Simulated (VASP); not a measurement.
```
CELL_PARAMETERS angstrom
      0.00000     2.01609     2.00357
      1.95654     0.00000     2.00357
      1.95654     2.01609     0.00000
ATOMIC_POSITIONS crystal
  Pt 0.00000 0.00000 0.00000
```

The base run (VASP): PBE GGA, plane waves, VASP's PBE PAW potentials (set 64). Numerical set-up: 400 eV cut-off, 14×14×14 Γ-centred mesh, first-order Methfessel-Paxton smearing of 0.10 eV, potentials Pt.

One setting is varied; ΔE counts from the base run. The base run took about 20 core-seconds. Costs are core time on shared hosts, one run each; read them as rough ratios.

Pressures at a finite cut-off, here 400 eV, hold a Pulay part, which wasn't tested here.

```
setting           cost over the base run  electronic steps  ΔE (meV/atom)  pressure (GPa)
----------------  ----------------------  ----------------  -------------  --------------
PREC = Normal       within a factor of 2                11            0.0           -3.13
PREC = Low          within a factor of 2                11           -0.8           -3.14
PREC = Single       within a factor of 2                11           -0.2           -3.12
LASPH = .FALSE.     within a factor of 2                11            0.9           -3.13
ADDGRID = .TRUE.    within a factor of 2                11            0.0           -3.13
base run                       reference                11            0.0           -3.13
LREAL = Auto        within a factor of 2                11           -0.1           -3.11
```

Left out are runs that failed, have no time on record or changed the cell.

The compound is Pt in the fcc structure. The cell was not relaxed at this level, it is distorted from the ideal structure.
